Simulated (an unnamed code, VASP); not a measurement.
# HfC in two plane-wave programs

One calculation is typed for both programs; each brings its own data sets. How far apart do they land? The cell is generated by rule, not measured, and may not be a known phase. The cell is taken from a series of runs on this material, whose earlier steps may have relaxed, scaled, displaced or heated it; both programs get it as it stands.

Calculated with the unnamed code; plane waves, with VASP 6.6.1 beside it; PBEsol.

The structure was built from a prototype and need not be the compound's stable phase.

### Step 1. The starting structure

Symmetry: Cmme, No. 67, orthorhombic system. Conventional cell: a = 5.738 Å, b = 11.475 Å, c = 2.869 Å, α = 90.00°, β = 90.00°, γ = 90.00°. Nearest to Hf lie 8 C at 2.31 to 2.68 Å. Nearest to C lie 8 Hf at 2.31 to 2.68 Å. Farther neighbours are not listed.

### Step 2. The unnamed code: single point, PBEsol, pair 1

The unnamed code runs on its default PAW (the set named soft_2) files.

With cell and atoms fixed, the geometry can't cause a difference; cores, projectors, grids and the points listed under the comparison can.

Input file input.yaml:

```yaml
crystal:
  lattice:
    - [-2.8687710495, 0.0, 0.0]
    - [0.0, 0.0, -5.7375420989]
    - [0.0, -5.7375420989, -2.8687710495]
  atoms:
    - { symbol: Hf, position: [1.0, 0.5, 0.0] }
    - { symbol: Hf, position: [1.0, 0.0, 0.0] }
    - { symbol: Hf, position: [1.0, 0.25, 0.5] }
    - { symbol: Hf, position: [1.0, 0.75, 0.5] }
    - { symbol: C, position: [0.3884539775, 0.625, 0.25] }
    - { symbol: C, position: [0.6115460225, 0.125, 0.25] }
    - { symbol: C, position: [0.6115460225, 0.375, 0.75] }
    - { symbol: C, position: [0.3884539775, 0.875, 0.75] }
kpoints:
  mp_grid: { grid: [12, 8, 8] }
hamiltonian:
  xc: pbesol
scf:
  occupations: { method: methfessel_paxton, width: 0.2 }
output:
  forces: true
  stress: true
  eigenvalues: true
```

Run with:

```sh
> dft run input.yaml --threads 4 --pin off --max-ram 7168MiB --backend cpu --events-out ev --progress --plain --runs-dir out
```

Numbers of over 12 decimals in the logs are rounded to 6 here.

The program printed:

```text
Engine: dft, aarch64-unknown-linux-gnu
Pseudopotentials: kind: paw
Pseudopotential: Hf, paw, valence charge 26, recommended cutoff 420 eV (normal), Hf.paw
Pseudopotential: C, paw, valence charge 4, recommended cutoff 420 eV (normal), C.paw
Functional definition: PBEsol
  exchange = pbesol_x
  correlation = pbesol_c
Crystal: 8 atoms, lattice volume = 94.438 Å³
Basis set: ecut = 420 eV, 1859 PW (Γ), exchange–correlation on 40×80×90 points (8 copies of the dense FFT grid, shifted against one another)
Bands: 72, of which v1, the nominal top of the filled ones, is band 60 counted from 1 (59 counted from 0)
Symmetry: 8 space group operations
Space group: Cmme (ITA 67), of the structure as read, at distance tolerance 4.6e-5 Å
k-points: 147 of 768
Non-local potential: Hf, projectors of the file, l = 0: 3, l = 1: 2, l = 2: 2, l = 3: 3
Non-local potential: C, projectors of the file, l = 0: 2, l = 1: 2, l = 2: 1
PAW form: soft (Blöchl's): semilocal exchange-correlation on the pseudo side does not see the compensation charge
PAW frozen core: Hf, regenerated for the run's functional, and the local potential with it (the file was generated under x = pbe(κ = 0.804, μ = 0.219515), c = pbe(β = 0.066725))
PAW frozen core: C, regenerated for the run's functional, and the local potential with it (the file was generated under x = pbe(κ = 0.804, μ = 0.219515), c = pbe(β = 0.066725))
PAW one-centre angular grid: Hf, 590 points (default); XC on 64 Gauss nodes
PAW one-centre angular grid: C, 110 points (default); XC on 64 Gauss nodes
Initial density: superposition of atomic densities (neutral atoms: chi_scale 0, normalization atom), corrected by the library's trained network
Initial wavefunctions: pseudopotential atomic-orbital guess
Functional: x = pbesol(κ = 0.804, μ = 0.123457), c = pbesol(β = 0.046)
SCF iter   1: F=—  HF=-63376.469261 eV  |F-HF|=—  |Δ(HF+E_count)|=         —  Δρ=1.63e-2  dr2=3.33e-1  ethr=1.77e-3  ⟨swp⟩=4.6  Hψ=30839  notcnv=0
preconditioner: auto → Kerker (q_TF=auto, 2.839 Å⁻¹)  [metal: Δε(μ)=0.001 eV  Ē_g=16.805 eV  σ=0.200 eV  W_gap=0.01  n_scr=32 (ndim 8)  ℏωp=40.4 eV  f_vac=0.000  D(μ)=5.55/eV (n_scr^D=56)]
SCF iter   2: F=—  HF=-63376.411833 eV  |F-HF|=—  |Δ(HF+E_count)|=   5.74e-2  S|Δr|=    0.00e0  Δρ=5.28e-3  dr2=2.39e-2  ethr=2.78e-4  ⟨swp⟩=1.7  Hψ=12524  notcnv=0  defer=1
SCF iter   3: F=—  HF=-63376.408737 eV  |F-HF|=—  |Δ(HF+E_count)|=   3.10e-3  S|Δr|=    0.00e0  Δρ=2.54e-3  dr2=5.53e-3  ethr=1.99e-5  ⟨swp⟩=2.2  Hψ=15034  notcnv=0  defer=1
SCF iter   4: F=—  HF=-63376.408213 eV  |F-HF|=—  |Δ(HF+E_count)|=   5.24e-4  S|Δr|=    0.00e0  Δρ=1.11e-3  dr2=9.59e-4  ethr=4.61e-6  ⟨swp⟩=2.0  Hψ=18649  notcnv=0  defer=1
SCF iter   5: F=—  HF=-63376.407576 eV  |F-HF|=—  |Δ(HF+E_count)|=   6.37e-4  S|Δr|=    0.00e0  Δρ=3.29e-4  dr2=8.05e-5  ethr=8.00e-7  ⟨swp⟩=2.0  Hψ=17073  notcnv=0  defer=1
SCF iter   6: F=—  HF=-63376.407594 eV  |F-HF|=—  |Δ(HF+E_count)|=   1.76e-5  S|Δr|=    0.00e0  Δρ=6.20e-5  dr2=4.27e-6  ethr=6.71e-8  ⟨swp⟩=2.1  Hψ=16893  notcnv=0  defer=1
SCF iter   7: F=—  HF=-63376.407595 eV  |F-HF|=—  |Δ(HF+E_count)|=   5.74e-7  S|Δr|=    0.00e0  Δρ=2.52e-5  dr2=4.77e-7  ethr=3.56e-9  ⟨swp⟩=2.2  Hψ=17604  notcnv=0  defer=1
SCF iter   8: F=—  HF=-63376.407594 eV  |F-HF|=—  |Δ(HF+E_count)|=   5.80e-7  S|Δr|=    0.00e0  Δρ=1.69e-5  dr2=2.85e-7  ethr=8.33e-11  ⟨swp⟩=10.3  Hψ=55757  notcnv=0
SCF iter   9: F=-63376.407594 eV  HF=-63376.407594 eV  |F-HF|=2.76e-8  |Δ(HF+E_count)|=   1.38e-7  S|Δr|=    0.00e0  Δρ=4.60e-6  dr2=1.96e-8  ethr=8.33e-11  ⟨swp⟩=3.4  Hψ=45309  notcnv=0
SCF 1 converged in 9 iterations: F = -63376.407594 eV  dr2 = 1.96e-8
  greatest PAW one-centre occupation: 0.998 electrons in one spin orbital (limit 2), on the Hf atom at site 0 (counted from 0), in its partial waves of l = 3
SCF converged after 9 iterations
Stability not checked: this state was not tested for a lower state beside it, because cold or Methfessel-Paxton smearing, or corrected tetrahedra, fill the levels in a way that the test cannot read (fill_not_monotonic; see scf.lower_state_search)
Free energy (F): -63376.407594 eV
Harris-Foulkes:  -63376.407594 eV  (|F-HF|=2.76e-8)
Internal energy: -63376.409740 eV  (E = F + TS)
E sigma→0 (E₀):  -63376.408130 eV
Entropy (-TS):   0.002146 eV (0.268 meV/atom)
Fermi energy:    21.754221 eV
--- Per-component energies (eV) ---
  E_band       = 617.772974
  E_kinetic    = 2063.323244
  E_local      = -19596.053813  (includes V_loc(G=0)·N_el)
  E_nonlocal   = -4843.625262
  E_hartree    = 9330.385695
  E_xc         = -1389.299274
  E_vxc        = -1311.572517  (∫ρ·V_xc dr)
  E_paw        = -27612.137923  (= ΣΔE_a)
  E_vpaw       = 5644.929951  (= ΣTr[D̂ρ^β])
  E_aug_tail   = 0.000018  (compensation charges beyond the density's cutoff)
  E_ewald      = -21334.091194
  E_core_change = 5.088768  (= ΣΔE_core)
  E_smearing   = 0.002146  (= −TS)
  E_closure    = -0.000000  (closes the sum)
  Σ components = -63376.407594   (vs F -63376.407594, Δ=0.00e0)
--- Forces (eV/Å), atoms counted from 1 ---
  atom   1  Hf     0.00000000     0.00000000     0.00000000
  atom   2  Hf     0.00000000     0.00000000     0.00000000
  atom   3  Hf     0.00000000     0.00000000     0.00000000
  atom   4  Hf     0.00000000     0.00000000     0.00000000
  atom   5  C      0.46179211    -0.33331218    -0.00000000
  atom   6  C     -0.46179211    -0.33331218    -0.00000000
  atom   7  C     -0.46179211     0.33331218     0.00000000
  atom   8  C      0.46179211     0.33331218     0.00000000
  max |Σ_I F_I| component: 1.11e-16 eV/Å
--- Stress (GPa, compression-positive) ---
       -5.373237       0.000000       0.000000
        0.000000      17.946848       0.000000
       -0.000000       0.000000      12.103664
  P = ⅓ Tr σ = 8.2258 GPa (82.258 kbar)
--- Band table (eV; the first three rows and the last of 147) ---
  k-point 0: bands = [... 56 lower, 20.8643, 21.4074, 21.5762, 21.6648, 21.7853, 22.4297, 22.6879, 23.1314, ... 8 higher]
  k-point 1: bands = [... 56 lower, 20.7158, 21.4636, 21.4698, 21.6674, 21.7493, 22.3103, 22.5279, 23.2077, ... 8 higher]
  k-point 2: bands = [... 56 lower, 20.4012, 21.1679, 21.4510, 21.6203, 21.8417, 22.0052, 22.3917, 22.9170, ... 8 higher]
  k-point 146: bands = [... 56 lower, 19.9205, 21.1114, 21.2029, 21.4530, 22.1372, 23.6851, 23.8824, 24.0384, ... 8 higher]
```

It took 16 s on 4 threads of Arm Neoverse V2, shared host; peak memory 0.96 GiB.

The column dr2 measures how far the density is from self-consistency, as an energy; F and HF (Harris–Foulkes) agree once it is small.

The run ends at a pressure of 8.23 GPa, with forces up to 0.57 eV/Å.

### Step 3. VASP: single point, PBEsol, pair 1

The same cell, functional, mesh and smearing now go to VASP, with its own data sets.

Lines of VASP's logs that name or quote its potential files are left out.

Input file INCAR:

```
SYSTEM = HfC
PREC = Accurate
ENCUT = 600
EDIFF = 1E-06
NELM = 120
ISMEAR = 1
SIGMA = 0.2
LREAL = .FALSE.
ALGO = Normal
GGA = PS
NBANDS = 40
LASPH = .TRUE.
LORBIT = 11
LWAVE = .FALSE.
LCHARG = .FALSE.
ISIF = 2
GGA_COMPAT = .FALSE.
KPAR = 2
```

Input file POSCAR:

```
HfC
1.0
   -2.8687710495      0.0000000000      0.0000000000
    0.0000000000      0.0000000000     -5.7375420989
    0.0000000000     -5.7375420989     -2.8687710495
Hf C
4 4
Direct
    0.0000000000      0.5000000000      0.0000000000
    0.0000000000      0.0000000000      0.0000000000
    0.0000000000      0.2500000000      0.5000000000
    0.0000000000      0.7500000000      0.5000000000
    0.3884539775      0.6250000000      0.2500000000
    0.6115460225      0.1250000000      0.2500000000
    0.6115460225      0.3750000000      0.7500000000
    0.3884539775      0.8750000000      0.7500000000
```

Input file KPOINTS:

```
Automatic mesh
0
Gamma
12 8 8
0 0 0
```

Potentials, in the order of the species: Hf_sv and C (PBE family, release 64).

Run with:

```sh
> mpirun -np 2 vasp_std
```

The program printed:

```text
[banner, memory and clock lines left out]
running    2 mpi-ranks, on    1 nodes
 distrk:  each k-point on    1 cores,    2 groups
 distr:  one band on    1 cores,    1 groups

 POSCAR found type information on POSCAR HfC
 POSCAR found :  2 types and       8 ions
|                                                                             |
|               ----> ADVICE to this user running VASP <----                  |
|                                                                             |
|     You enforced a specific xc type in the INCAR file but a different       |
|     [... a line on the potential file left out ...]
|     I HOPE YOU KNOW WHAT YOU ARE DOING!                                     |
|                                                                             |

 LDA part: xc-table for (Slater+PW92), standard interpolation
 POSCAR, INCAR and KPOINTS ok, starting setup
 FFT: planning ... GRIDC
 FFT: planning ... GRID_SOFT
 FFT: planning ... GRID
 WAVECAR not read
 entering main loop
       N       E                     dE             d eps       ncg     rms          rms(c)
DAV:   1     0.580737412514E+03    0.58074E+03   -0.40084E+04 11776   0.178E+03
DAV:   2    -0.650348960469E+02   -0.64577E+03   -0.61556E+03 13368   0.508E+02
DAV:   3    -0.106271710671E+03   -0.41237E+02   -0.39615E+02 15432   0.105E+02
DAV:   4    -0.107025664971E+03   -0.75395E+00   -0.75129E+00 14104   0.135E+01
DAV:   5    -0.107050170628E+03   -0.24506E-01   -0.24498E-01 15160   0.227E+00    0.204E+01
DAV:   6    -0.910267720218E+02    0.16023E+02   -0.10328E+02 13552   0.343E+01    0.930E+00
DAV:   7    -0.898632693477E+02    0.11635E+01   -0.69462E+00 14136   0.102E+01    0.375E+00
DAV:   8    -0.896823185131E+02    0.18095E+00   -0.76368E-01 13800   0.488E+00    0.717E-01
DAV:   9    -0.896753396328E+02    0.69789E-02   -0.61196E-02 15000   0.148E+00    0.488E-01
DAV:  10    -0.896747673084E+02    0.57232E-03   -0.58689E-03 14288   0.409E-01    0.301E-01
DAV:  11    -0.896747922398E+02   -0.24931E-04   -0.13340E-03 14488   0.256E-01    0.318E-02
DAV:  12    -0.896747788758E+02    0.13364E-04   -0.19025E-04 14168   0.717E-02    0.222E-02
DAV:  13    -0.896747783676E+02    0.50820E-06   -0.86916E-06 12752   0.172E-02
   1 F= -.89674778E+02 E0= -.89675703E+02  d E =0.277482E-02
```

Hardware: 2 MPI ranks of Intel Xeon 6975P-C (Granite Rapids), shared host.

Parts of OUTCAR (step 3):

```text
ion  position               nearest neighbor table
   1  0.000  0.500  0.000-   6 2.31   8 2.31   7 2.31   5 2.31   6 2.68   8 2.68   5 2.68   7 2.68
                             4 2.87   2 2.87   2 2.87   3 2.87
   2  0.000  0.000  0.000-   5 2.31   7 2.31   6 2.31   8 2.31   7 2.68   5 2.68   6 2.68   8 2.68
                             3 2.87   1 2.87   1 2.87   4 2.87
   3  0.000  0.250  0.500-   5 2.31   8 2.31   7 2.31   6 2.31   5 2.68   8 2.68   6 2.68   7 2.68
                             1 2.87   4 2.87   2 2.87   4 2.87
   4  0.000  0.750  0.500-   6 2.31   7 2.31   5 2.31   8 2.31   6 2.68   7 2.68   5 2.68   8 2.68
                             2 2.87   3 2.87   1 2.87   3 2.87
   5  0.388  0.625  0.250-   2 2.31   3 2.31   1 2.31   4 2.31   2 2.68   3 2.68   1 2.68   4 2.68

  LATTYP: Found a base centered orthorhombic cell.
 ALAT       =     5.7375420989
 B/A-ratio  =     2.0000000000
 C/A-ratio  =     0.5000000000

 Subroutine GETGRP returns: Found  8 space group operations
 (whereof  4 operations were pure point group operations)

The static configuration has the point symmetry C_2h.
 The point group associated with its full space group is D_2h.

 Found    147 irreducible k-points:

   k-points           NKPTS =    147   k-points in BZ     NKDIM =    147   number of bands    NBANDS=     40

   dimension x,y,z NGX =    24 NGY =   48 NGZ =   54
   dimension x,y,z NGXF=    48 NGYF=   96 NGZF=  108

   ENCUT  =  600.0 eV  44.10 Ry    6.64 a.u.   5.73 11.46 12.81*2*pi/ulx,y,z

   NELECT =      64.0000    total number of electrons

 k-points in reciprocal lattice and weights: Automatic mesh
   0.00000000  0.00000000  0.00000000       0.001
   0.08333333  0.00000000  0.00000000       0.003
   0.16666667  0.00000000  0.00000000       0.003
   0.25000000  0.00000000  0.00000000       0.003
   0.33333333  0.00000000  0.00000000       0.003
   0.41666667  0.00000000  0.00000000       0.003
   0.50000000  0.00000000  0.00000000       0.001
   0.00000000  0.12500000  0.00000000       0.005
   0.08333333  0.12500000  0.00000000       0.010
[...]
0.41666667  0.00000000  0.50000000       0.003
   0.50000000  0.00000000  0.50000000       0.001

 average (electrostatic) potential at core
       1 -61.2134       2 -61.2134       3 -61.0197       4 -61.0197       5 -45.4440
       6 -45.4440       7 -45.4440       8 -45.4440

 E-fermi :   8.5777

 k-point     1 :       0.0000    0.0000    0.0000
  band No.  band energies     occupation
    ...
     29       7.6976      2.00000
     30       8.2525      2.04370
     31       8.3968      2.02435
     32       8.4996      1.60834
     33       8.6198      0.65240
     34       9.2289     -0.00004
     35       9.5216     -0.00000
     36       9.9210     -0.00000
     37      10.1335     -0.00000
     38      13.1758      0.00000
    ...

 k-point     2 :       0.0833    0.0000    0.0000
  band No.  band energies     occupation
    ...
     27       6.6271      2.00000
     28       7.0512      2.00000
     29       7.8463      2.00000
     30       7.8911      2.00001
     31       8.5355      1.34889
     32       8.6976      0.16047
     33       8.8450     -0.06765
     34       9.0828     -0.00206
     35       9.2518     -0.00002
     36       9.7583     -0.00000
    ...

 k-point     3 :       0.1667    0.0000    0.0000
  band No.  band energies     occupation
    ...
     28       7.1615      2.00000
     29       7.3016      2.00000
     30       8.2109      2.02632
     31       8.4758      1.75097
     32       8.5570      1.17413
     33       8.9972     -0.01153
     34       9.2781     -0.00001
     35       9.4838     -0.00000
     36       9.5424     -0.00000
     37      10.9317     -0.00000
    ...

  Total       -3.7839306     10.1555524      6.7434427      0.0000000      0.0000000      0.0000000
  in kB      -64.1957219    172.2925407    114.4048916      0.0000000      0.0000000      0.0000000
  external PRESSURE =      74.1672368 kB  Pullay stress =       0.0000000 kB

  energy-cutoff  :      600.00
  volume of cell :       94.44
      direct lattice vectors                 reciprocal lattice vectors
    -2.868771049  0.000000000  0.000000000    -0.348581320  0.000000000  0.000000000
     0.000000000  0.000000000 -5.737542099     0.000000000  0.087145330 -0.174290660
     0.000000000 -5.737542099 -2.868771049     0.000000000 -0.174290660  0.000000000

 POSITION                                       TOTAL-FORCE (eV/Angst)
 -----------------------------------------------------------------------------------
      0.00000      0.00000     -2.86877         0.000000     -0.000000      0.000000
      0.00000      0.00000      0.00000         0.000000     -0.000000     -0.000000
      0.00000     -2.86877     -2.86877         0.000000     -0.000000      0.000000
      0.00000     -2.86877     -5.73754         0.000000     -0.000000      0.000000
     -1.11439     -1.43439     -4.30316         0.450565     -0.332233     -0.000000
     -1.75439     -1.43439     -1.43439        -0.450565     -0.332233     -0.000000
     -1.75439     -4.30316     -4.30316        -0.450565      0.332233      0.000000
     -1.11439     -4.30316     -7.17193         0.450565      0.332233      0.000000
 -----------------------------------------------------------------------------------
    total drift:                               -0.000000     -0.000000     -0.000000

  FREE ENERGIE OF THE ION-ELECTRON SYSTEM (eV)
  ---------------------------------------------------
  free  energy   TOTEN  =       -89.6747783676 eV

  energy  without entropy=      -89.6775531884  energy(sigma->0) =      -89.67570331

 total charge
# of ion       s       p       d       tot
------------------------------------------
    1        2.094   5.994   1.521   9.609
    2        2.094   5.994   1.521   9.609
    3        2.097   5.988   1.549   9.634
    4        2.097   5.988   1.549   9.634
    5        0.873   1.448   0.000   2.322
    6        0.873   1.448   0.000   2.322
    7        0.873   1.448   0.000   2.322
    8        0.873   1.448   0.000   2.322
--------------------------------------------------
tot         11.877  29.756   6.141  47.774

[... 3 further parts left out ...]
```

The run ends at a pressure of 7.42 GPa, with forces up to 0.56 eV/Å.

### Step 4. Differences

Known differences besides the potentials themselves: VASP's data sets are picked here by the valence electrons of the unnamed code's; the data sets hold 120 valence electrons in the unnamed code (on its default PAW (the set named soft_2) files) and 64 in VASP; the cutoff is 420 eV in the unnamed code and 600 eV in VASP; the unnamed code makes its cores anew for this functional, VASP keeps those of its PBE data sets. Total energies have different zeros and are not compared.

Both answers:

```
      quantity  unnamed  VASP  difference
pressure (GPa)    8.23  7.42       +0.81
```

Forces (eV/Å; atoms numbered as in POSCAR):

```
atom        unnamed x, y, z           VASP x, y, z
 Hf1    0.000, 0.000, 0.000    0.000, 0.000, 0.000
 Hf2    0.000, 0.000, 0.000    0.000, 0.000, 0.000
 Hf3    0.000, 0.000, 0.000    0.000, 0.000, 0.000
 Hf4    0.000, 0.000, 0.000    0.000, 0.000, 0.000
  C5   0.462, -0.333, 0.000   0.451, -0.332, 0.000
  C6  -0.462, -0.333, 0.000  -0.451, -0.332, 0.000
  C7   -0.462, 0.333, 0.000   -0.451, 0.332, 0.000
  C8    0.462, 0.333, 0.000    0.451, 0.332, 0.000
```

The forces differ by 4.6 meV/Å r.m.s., which is 2.0 % of the r.m.s. force of 0.229 eV/Å (both taken over all components).

(Part 1 of 2 ends here.)

[Lines on the potential files, build, host, timing and source positions are cut from VASP's logs without a mark.]

[Logs are printed without paths, hosts, clocks, repeated set-up lines and the standing remarks that a program may print on its own settings, such as how far it seeks lower states.]

[Hosts, paths, dates, database ids (printed as entryN), source tags and the programs' standing remarks are cut or masked in the printed files.]

[VASP runs that did not converge can be left out without a line of their own.]
